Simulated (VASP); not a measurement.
## From one sheet to two: 1T-HfS2 monolayer

Aim: relax 1T-HfS2 monolayer, place its levels against the vacuum, then find how two sheets stack and bind.

Calculated with VASP 6.6.1; r2SCAN with rVV10; plane waves and PAW (Hf, S), in the first sound run; inputs show where later runs differ.

### Step 1. Set-up

The cell holds 3 atoms: 1 Hf and 2 S. Its edges and angles: a = 3.640 Å, b = 3.640 Å, c = 22.000 Å, α = 90.0°, β = 90.0°, γ = 120.0°. Vacuum lies along c.

### Step 2. Relaxing the monolayer

The sheet's cell relaxes in its plane with the atoms, while the vacuum is kept.

Contents of INCAR:

```
SYSTEM = HfS2
PREC = Normal
ENCUT = 350
EDIFF = 1E-06
NELM = 120
ISMEAR = 0
SIGMA = 0.03
LREAL = .FALSE.
ALGO = Normal
METAGGA = R2SCAN
LUSE_VDW = .TRUE.
IVDW_NL = 2
BPARAM = 11.95
CPARAM = 0.0093
LASPH = .TRUE.
NBANDS = 14
LORBIT = 11
LWAVE = .FALSE.
LCHARG = .FALSE.
KPAR = 4
IBRION = 2
NSW = 50
ISIF = 3
EDIFFG = -0.015
POTIM = 0.4
IDIPOL = 3
LDIPOL = .TRUE.
DIPOL = 0.5 0.5 0.5
LATTICE_CONSTRAINTS = .TRUE. .TRUE. .FALSE.
```

Contents of POSCAR:

```
HfS2
1.0
    3.6400000000      0.0000000000      0.0000000000
   -1.8200000000      3.1523324698      0.0000000000
    0.0000000000      0.0000000000     22.0000000000
Hf S
1 2
Direct
    0.0000000000      0.0000000000      0.5000000000
    0.3333333333      0.6666666667      0.4318181818
    0.6666666667      0.3333333333      0.5681818182
```

Contents of KPOINTS:

```
Automatic mesh
0
Gamma
12 12 1
0 0 0
```

Potentials, in the order of the species: Hf and S (PBE family, release 64).

Launch:

```
$ mpirun -np 4 vasp_std
```

What it wrote:

```text
[banner, memory and clock lines left out]
running    4 mpi-ranks, on    1 nodes
 distrk:  each k-point on    1 cores,    4 groups
 distr:  one band on    1 cores,    1 groups

 POSCAR found type information on POSCAR HfS
 POSCAR found :  2 types and       3 ions
|                                                                             |
|               ----> ADVICE to this user running VASP <----                  |
|                                                                             |
|     You have switched on vdW-DFT.                                           |
|     This routine was written and supplied by Jiri Klimes. We recommend      |
|     that you carefully read and cite the following publications:            |
|       J. Klimes, D.R. Bowler, A. Michelides                                 |
|          J. Phys.: Cond Matt. 22 022201 (2010)                              |
|       J. Klimes, D.R. Bowler, A. Michelides                                 |
|          Phys. Rev. B. 83, 195131 (2011)                                    |
|     and references therein.                                                 |
|                                                                             |

|                                                                             |
|               ----> ADVICE to this user running VASP <----                  |
|                                                                             |
|     You enforced a specific xc type in the INCAR file but a different       |
|     [... a line on the potential file left out ...]
|     I HOPE YOU KNOW WHAT YOU ARE DOING!                                     |
|                                                                             |

 LDA part: xc-table for (None), standard interpolation
 POSCAR, INCAR and KPOINTS ok, starting setup
 FFT: planning ... GRIDC
 FFT: planning ... GRID_SOFT
 FFT: planning ... GRID
 WAVECAR not read
 entering main loop
       N       E                     dE             d eps       ncg     rms          rms(c)
Total rVV10 correction in eV:      0.5352037    21.8906427
Total rVV10 correction in eV:      0.5352037    21.8906427
Total rVV10 correction in eV:      0.5352037    21.8906427
Total rVV10 correction in eV:      0.5352037    21.8906427
DAV:   1     0.498801445308E+02    0.49880E+02   -0.40752E+03   532   0.587E+02
DAV:   2    -0.555507321515E+02   -0.10543E+03   -0.97059E+02   930   0.136E+02
DAV:   3    -0.691022285369E+02   -0.13551E+02   -0.13413E+02   736   0.592E+01
DAV:   4    -0.694364219783E+02   -0.33419E+00   -0.33285E+00   718   0.113E+01
DAV:   5    -0.694457945784E+02   -0.93726E-02   -0.93619E-02   770   0.188E+00    0.131E+01
Total rVV10 correction in eV:      0.5458016    21.8915392
Total rVV10 correction in eV:      0.5458016    21.8915392
Total rVV10 correction in eV:      0.5458016    21.8915392
Total rVV10 correction in eV:      0.5458016    21.8915392
DAV:   6    -0.659013771298E+02    0.35444E+01   -0.33851E+00   702   0.110E+01    0.946E+00
Total rVV10 correction in eV:      0.5459676    21.8912597
Total rVV10 correction in eV:      0.5459676    21.8912597
Total rVV10 correction in eV:      0.5459676    21.8912597
Total rVV10 correction in eV:      0.5459676    21.8912597
DAV:   7    -0.658985486391E+02    0.28285E-02   -0.44238E-01   736   0.424E+00    0.320E+00
Total rVV10 correction in eV:      0.5467239    21.8915334
Total rVV10 correction in eV:      0.5467239    21.8915334
Total rVV10 correction in eV:      0.5467239    21.8915334
Total rVV10 correction in eV:      0.5467239    21.8915334
DAV:   8    -0.659086973391E+02   -0.10149E-01   -0.76077E-02   756   0.159E+00    0.130E+00
Total rVV10 correction in eV:      0.5478976    21.8916901
Total rVV10 correction in eV:      0.5478976    21.8916901
Total rVV10 correction in eV:      0.5478976    21.8916901
Total rVV10 correction in eV:      0.5478976    21.8916901
DAV:   9    -0.659109516863E+02   -0.22543E-02   -0.58697E-03   808   0.481E-01    0.504E-01
Total rVV10 correction in eV:      0.5485944    21.8917234
Total rVV10 correction in eV:      0.5485944    21.8917234
Total rVV10 correction in eV:      0.5485944    21.8917234
Total rVV10 correction in eV:      0.5485944    21.8917234
DAV:  10    -0.659114403947E+02   -0.48871E-03   -0.57084E-04   802   0.149E-01    0.322E-01
Total rVV10 correction in eV:      0.5496551    21.8917809
Total rVV10 correction in eV:      0.5496551    21.8917809
Total rVV10 correction in eV:      0.5496551    21.8917809
Total rVV10 correction in eV:      0.5496551    21.8917809
DAV:  11    -0.659121198617E+02   -0.67947E-03   -0.66049E-04   694   0.176E-01    0.880E-02
Total rVV10 correction in eV:      0.5500603    21.8916789
Total rVV10 correction in eV:      0.5500603    21.8916789
Total rVV10 correction in eV:      0.5500603    21.8916789
Total rVV10 correction in eV:      0.5500603    21.8916789
DAV:  12    -0.659123716576E+02   -0.25180E-03   -0.74559E-05   738   0.598E-02    0.676E-02
Total rVV10 correction in eV:      0.5507630    21.8914314
Total rVV10 correction in eV:      0.5507630    21.8914314
Total rVV10 correction in eV:      0.5507630    21.8914314
Total rVV10 correction in eV:      0.5507630    21.8914314
DAV:  13    -0.659129198201E+02   -0.54816E-03   -0.22288E-04   628   0.942E-02    0.634E-02
Total rVV10 correction in eV:      0.5511213    21.8913027
Total rVV10 correction in eV:      0.5511213    21.8913027
Total rVV10 correction in eV:      0.5511213    21.8913027
Total rVV10 correction in eV:      0.5511213    21.8913027
DAV:  14    -0.659131402392E+02   -0.22042E-03   -0.50230E-05   658   0.424E-02    0.535E-02
Total rVV10 correction in eV:      0.5512330    21.8911255
Total rVV10 correction in eV:      0.5512330    21.8911255
Total rVV10 correction in eV:      0.5512330    21.8911255
Total rVV10 correction in eV:      0.5512330    21.8911255
DAV:  15    -0.659132552550E+02   -0.11502E-03   -0.26234E-05   550   0.365E-02    0.315E-02
Total rVV10 correction in eV:      0.5516116    21.8908764
Total rVV10 correction in eV:      0.5516116    21.8908764
Total rVV10 correction in eV:      0.5516116    21.8908764
Total rVV10 correction in eV:      0.5516116    21.8908764
DAV:  16    -0.659134930853E+02   -0.23783E-03   -0.50877E-05   664   0.443E-02    0.141E-02
Total rVV10 correction in eV:      0.5516341    21.8908215
Total rVV10 correction in eV:      0.5516341    21.8908215
Total rVV10 correction in eV:      0.5516341    21.8908215
Total rVV10 correction in eV:      0.5516341    21.8908215
DAV:  17    -0.659135228721E+02   -0.29787E-04   -0.42255E-06   718   0.131E-02    0.176E-03
Total rVV10 correction in eV:      0.5516651    21.8906842
[...]
DAV:   2    -0.659680905188E+02    0.14042E+00   -0.58853E-01   718   0.562E+00    0.157E+00
Total rVV10 correction in eV:      0.5397958    21.8914831
Total rVV10 correction in eV:      0.5397958    21.8914831
Total rVV10 correction in eV:      0.5397958    21.8914831
Total rVV10 correction in eV:      0.5397958    21.8914831
DAV:   3    -0.659632792734E+02    0.48112E-02   -0.63632E-02   664   0.140E+00    0.957E-01
Total rVV10 correction in eV:      0.5390368    21.8913305
Total rVV10 correction in eV:      0.5390368    21.8913305
Total rVV10 correction in eV:      0.5390368    21.8913305
Total rVV10 correction in eV:      0.5390368    21.8913305
DAV:   4    -0.659607549132E+02    0.25244E-02   -0.48522E-03   704   0.510E-01    0.298E-01
Total rVV10 correction in eV:      0.5389711    21.8913300
Total rVV10 correction in eV:      0.5389711    21.8913300
Total rVV10 correction in eV:      0.5389711    21.8913300
Total rVV10 correction in eV:      0.5389711    21.8913300
DAV:   5    -0.659607664177E+02   -0.11505E-04   -0.30630E-04   736   0.120E-01    0.197E-01
Total rVV10 correction in eV:      0.5387979    21.8912344
Total rVV10 correction in eV:      0.5387979    21.8912344
Total rVV10 correction in eV:      0.5387979    21.8912344
Total rVV10 correction in eV:      0.5387979    21.8912344
DAV:   6    -0.659607389846E+02    0.27433E-04   -0.36285E-04   664   0.128E-01    0.281E-02
Total rVV10 correction in eV:      0.5388677    21.8911943
Total rVV10 correction in eV:      0.5388677    21.8911943
Total rVV10 correction in eV:      0.5388677    21.8911943
Total rVV10 correction in eV:      0.5388677    21.8911943
DAV:   7    -0.659607915854E+02   -0.52601E-04   -0.23099E-05   676   0.394E-02    0.165E-02
Total rVV10 correction in eV:      0.5389757    21.8910930
Total rVV10 correction in eV:      0.5389757    21.8910930
Total rVV10 correction in eV:      0.5389757    21.8910930
Total rVV10 correction in eV:      0.5389757    21.8910930
DAV:   8    -0.659608726227E+02   -0.81037E-04   -0.17551E-05   674   0.345E-02    0.135E-02
Total rVV10 correction in eV:      0.5390248    21.8910361
Total rVV10 correction in eV:      0.5390248    21.8910361
Total rVV10 correction in eV:      0.5390248    21.8910361
Total rVV10 correction in eV:      0.5390248    21.8910361
DAV:   9    -0.659609083057E+02   -0.35683E-04   -0.51033E-06   664   0.201E-02    0.595E-03
Total rVV10 correction in eV:      0.5391296    21.8909383
Total rVV10 correction in eV:      0.5391296    21.8909383
Total rVV10 correction in eV:      0.5391296    21.8909383
Total rVV10 correction in eV:      0.5391296    21.8909383
DAV:  10    -0.659609915578E+02   -0.83252E-04   -0.57718E-06   640   0.174E-02    0.402E-03
Total rVV10 correction in eV:      0.5392546    21.8908173
Total rVV10 correction in eV:      0.5392546    21.8908173
Total rVV10 correction in eV:      0.5392546    21.8908173
Total rVV10 correction in eV:      0.5392546    21.8908173
DAV:  11    -0.659610733148E+02   -0.81757E-04   -0.68484E-06   646   0.167E-02    0.168E-03
Total rVV10 correction in eV:      0.5393340    21.8907146
Total rVV10 correction in eV:      0.5393340    21.8907146
Total rVV10 correction in eV:      0.5393340    21.8907146
Total rVV10 correction in eV:      0.5393340    21.8907146
DAV:  12    -0.659611557080E+02   -0.82393E-04   -0.66424E-06   652   0.139E-02    0.235E-03
Total rVV10 correction in eV:      0.5393385    21.8906916
Total rVV10 correction in eV:      0.5393385    21.8906916
Total rVV10 correction in eV:      0.5393385    21.8906916
Total rVV10 correction in eV:      0.5393385    21.8906916
DAV:  13    -0.659611725700E+02   -0.16862E-04   -0.85594E-07   654   0.548E-03    0.825E-04
Total rVV10 correction in eV:      0.5393321    21.8906602
Total rVV10 correction in eV:      0.5393321    21.8906602
Total rVV10 correction in eV:      0.5393321    21.8906602
Total rVV10 correction in eV:      0.5393321    21.8906602
DAV:  14    -0.659611880728E+02   -0.15503E-04   -0.11970E-06   566   0.614E-03    0.153E-03
Total rVV10 correction in eV:      0.5393309    21.8906577
Total rVV10 correction in eV:      0.5393309    21.8906577
Total rVV10 correction in eV:      0.5393309    21.8906577
Total rVV10 correction in eV:      0.5393309    21.8906577
DAV:  15    -0.659611884889E+02   -0.41614E-06   -0.66847E-08   572   0.217E-03
Total rVV10 correction in eV:      0.5393289    21.8906550
Total rVV10 correction in eV:      0.5393289    21.8906550
Total rVV10 correction in eV:      0.5393289    21.8906550
Total rVV10 correction in eV:      0.5393289    21.8906550
Total rVV10 correction in eV:      0.5393298    21.8906560
Total rVV10 correction in eV:      0.5393298    21.8906560
Total rVV10 correction in eV:      0.5393298    21.8906560
Total rVV10 correction in eV:      0.5393298    21.8906560
   2 F= -.65961188E+02 E0= -.65961188E+02  d E =-.475261E-01
[...]
3 F= -.65973779E+02 E0= -.65973779E+02  d E =-.601170E-01
[...]
4 F= -.65982756E+02 E0= -.65982756E+02  d E =-.897676E-02
[...]
5 F= -.65990265E+02 E0= -.65990265E+02  d E =-.164854E-01
 curvature:  -1.50 expect dE=-0.113E-03 dE for cont linesearch -0.384E-04
 ZBRENT: interpolating
 opt :   2.9298  next Energy=   -65.990305 (dE=-0.165E-01)
 bond charge predicted
       N       E                     dE             d eps       ncg     rms          rms(c)
Total rVV10 correction in eV:      0.5487508    21.8907398
Total rVV10 correction in eV:      0.5487508    21.8907398
Total rVV10 correction in eV:      0.5487508    21.8907398
Total rVV10 correction in eV:      0.5487508    21.8907398
DAV:   1    -0.659902862120E+02   -0.20533E-04   -0.96229E-03   532   0.550E-01    0.543E-02
Total rVV10 correction in eV:      0.5486311    21.8907350
Total rVV10 correction in eV:      0.5486311    21.8907350
Total rVV10 correction in eV:      0.5486311    21.8907350
Total rVV10 correction in eV:      0.5486311    21.8907350
DAV:   2    -0.659903335866E+02   -0.47375E-04   -0.49273E-04   666   0.152E-01    0.357E-02
Total rVV10 correction in eV:      0.5486152    21.8907283
Total rVV10 correction in eV:      0.5486152    21.8907283
Total rVV10 correction in eV:      0.5486152    21.8907283
Total rVV10 correction in eV:      0.5486152    21.8907283
DAV:   3    -0.659903228403E+02    0.10746E-04   -0.16613E-05   580   0.319E-02    0.288E-02
Total rVV10 correction in eV:      0.5485900    21.8907194
Total rVV10 correction in eV:      0.5485900    21.8907194
Total rVV10 correction in eV:      0.5485900    21.8907194
Total rVV10 correction in eV:      0.5485900    21.8907194
DAV:   4    -0.659903137911E+02    0.90492E-05   -0.62581E-06   556   0.165E-02    0.117E-02
Total rVV10 correction in eV:      0.5485695    21.8907086
Total rVV10 correction in eV:      0.5485695    21.8907086
Total rVV10 correction in eV:      0.5485695    21.8907086
Total rVV10 correction in eV:      0.5485695    21.8907086
DAV:   5    -0.659903154496E+02   -0.16585E-05   -0.29150E-06   622   0.119E-02    0.493E-03
Total rVV10 correction in eV:      0.5485625    21.8906962
Total rVV10 correction in eV:      0.5485625    21.8906962
Total rVV10 correction in eV:      0.5485625    21.8906962
Total rVV10 correction in eV:      0.5485625    21.8906962
DAV:   6    -0.659903147956E+02    0.65398E-06   -0.62291E-07   556   0.778E-03
Total rVV10 correction in eV:      0.5485540    21.8906569
Total rVV10 correction in eV:      0.5485540    21.8906569
Total rVV10 correction in eV:      0.5485540    21.8906569
Total rVV10 correction in eV:      0.5485540    21.8906569
Total rVV10 correction in eV:      0.5485575    21.8906869
Total rVV10 correction in eV:      0.5485575    21.8906869
Total rVV10 correction in eV:      0.5485575    21.8906869
Total rVV10 correction in eV:      0.5485575    21.8906869
   6 F= -.65990315E+02 E0= -.65990315E+02  d E =-.165355E-01
 curvature:  -1.59 expect dE=-0.773E-04 dE for cont linesearch -0.836E-07
 trial: gam=-0.01011 g(F)=  0.102E-04 g(S)=  0.386E-04 ort =-0.254E-04 (trialstep = 0.134E+01)
 search vector abs. value=  0.505E-04
 reached required accuracy - stopping structural energy minimisation
```

Elapsed: 8 min, on 4 MPI ranks of Intel Xeon Platinum 8488C (Sapphire Rapids), shared host; peak memory 1.4 GiB; 31 min of CPU time.

The logs omit lines about the potential files and the build; timing stands in the text.

From OUTCAR (step 2):

```text
ion  position               nearest neighbor table
   1  0.000  0.000  0.500-   2 2.58   3 2.58   3 2.58   2 2.58   3 2.58   2 2.58
   2  0.333  0.667  0.432-   1 2.58   1 2.58   1 2.58
   3  0.667  0.333  0.568-   1 2.58   1 2.58   1 2.58

  LATTYP: Found a hexagonal cell.
 ALAT       =     3.6400000000
 C/A-ratio  =     6.0439560440

 Subroutine GETGRP returns: Found 12 space group operations
 (whereof 12 operations were pure point group operations)

The static configuration has the point symmetry D_3d.

 Found     19 irreducible k-points:

   k-points           NKPTS =     19   k-points in BZ     NKDIM =     19   number of bands    NBANDS=     14

   dimension x,y,z NGX =    18 NGY =   18 NGZ =  108
   dimension x,y,z NGXF=    36 NGYF=   36 NGZF=  216

   ENCUT  =  350.0 eV  25.72 Ry    5.07 a.u.   5.55  5.55 33.56*2*pi/ulx,y,z

   NELECT =      16.0000    total number of electrons

 k-points in reciprocal lattice and weights: Automatic mesh
   0.00000000  0.00000000  0.00000000       0.007
   0.08333333 -0.00000000  0.00000000       0.042
   0.16666667  0.00000000  0.00000000       0.042
   0.25000000  0.00000000  0.00000000       0.042
   0.33333333  0.00000000  0.00000000       0.042
   0.41666667  0.00000000  0.00000000       0.042
   0.50000000  0.00000000  0.00000000       0.021
   0.08333333  0.08333333  0.00000000       0.042
   0.16666667  0.08333333  0.00000000       0.083
[...]
0.33333333  0.25000000  0.00000000       0.083
   0.33333333  0.33333333  0.00000000       0.014

 dipolmoment           0.000000      0.000000     -0.000000 electrons x Angstroem

 average (electrostatic) potential at core
       1 -50.5944       2 -97.1798       3 -97.1798

 E-fermi :  -3.9045

 k-point     1 :       0.0000    0.0000    0.0000
  band No.  band energies     occupation
    ...
      4      -6.8619      2.00000
      5      -6.8619      2.00000
      6      -4.9845      2.00000
      7      -4.0802      2.00000
      8      -4.0802      2.00000
      9      -1.7116      0.00000
     10      -1.7116      0.00000
     11      -0.8483      0.00000
     12       2.0640      0.00000
     13       2.0640      0.00000
    ...

 k-point     2 :       0.0833   -0.0000    0.0000
  band No.  band energies     occupation
    ...
      4      -7.0384      2.00000
      5      -6.8194      2.00000
      6      -4.8090      2.00000
      7      -4.5836      2.00000
      8      -4.2806      2.00000
      9      -1.6730      0.00000
     10      -1.4509      0.00000
     11      -0.7077      0.00000
     12       1.6442      0.00000
     13       2.0072      0.00000
    ...

 k-point     3 :       0.1667    0.0000    0.0000
  band No.  band energies     occupation
    ...
      4      -7.3487      2.00000
      5      -6.7146      2.00000
      6      -5.6071      2.00000
      7      -4.6711      2.00000
      8      -4.5593      2.00000
      9      -1.8055      0.00000
     10      -0.9026      0.00000
     11      -0.3524      0.00000
     12       1.2621      0.00000
     13       1.9372      0.00000
    ...

  Total        0.0387254      0.0387254      0.0097217     -0.0000000     -0.0000000      0.0000000
  in kB        0.2490703      0.2490703      0.0625273     -0.0000000     -0.0000000      0.0000000
  external PRESSURE =       0.1868893 kB  Pullay stress =       0.0000000 kB

  energy-cutoff  :      350.00
  volume of cell :      249.11
      direct lattice vectors                 reciprocal lattice vectors
     3.615891608 -0.000000000  0.000000000     0.276556963  0.159670237  0.000000000
    -1.807945804  3.131453990  0.000000000     0.000000000  0.319340474  0.000000000
     0.000000000  0.000000000 22.000000000     0.000000000  0.000000000  0.045454545

 POSITION                                       TOTAL-FORCE (eV/Angst)
 -----------------------------------------------------------------------------------
      0.00000     -0.00000     11.00000        -0.000000      0.000000      0.000000
     -0.00000      2.08764      9.56613        -0.000000      0.000000     -0.011469
      1.80795      1.04382     12.43387         0.000000      0.000000      0.011469
 -----------------------------------------------------------------------------------
    total drift:                                0.000000      0.000000      0.000000

  FREE ENERGIE OF THE ION-ELECTRON SYSTEM (eV)
  ---------------------------------------------------
  free  energy   TOTEN  =       -65.9903147956 eV

  energy  without entropy=      -65.9903147956  energy(sigma->0) =      -65.99031480

 reached required accuracy - stopping structural energy minimisation

 vacuum level on the upper side and lower side of the slab         2.662         2.662

 total charge
# of ion       s       p       d       tot
------------------------------------------
    1        0.453   0.677   1.921   3.051
    2        1.330   2.459   0.000   3.789
    3        1.330   2.459   0.000   3.789
--------------------------------------------------
tot          3.113   5.594   1.921  10.628

[... 3 further parts left out ...]
```

The gap is read on the k-mesh alone, so it is an upper bound where the band edges lie off the mesh. The PAW data sets were made with PBE, which is usual practice but a small mismatch for other functionals. The data set Hf keeps the semicore shell frozen, which is cheaper and a little less accurate. The run keeps the 12 symmetry operations of its start, so it cannot find a distortion of lower symmetry.

(Continued in part 2 of 9.)

[Lines on the potential files, build, host, timing and source positions are cut from VASP's logs without a mark.]

[Logs are printed without paths, hosts, clocks, repeated set-up lines and the standing remarks that a program may print on its own settings, such as how far it seeks lower states.]

[Hosts, paths, dates, database ids (printed as entryN), source tags and the programs' standing remarks are cut or masked in the printed files.]

[Runs that stopped without an error message from VASP are left out.]

[In band tables of VASP the shares of atoms and orbitals are scaled to a sum of 1 inside the atoms' spheres.]
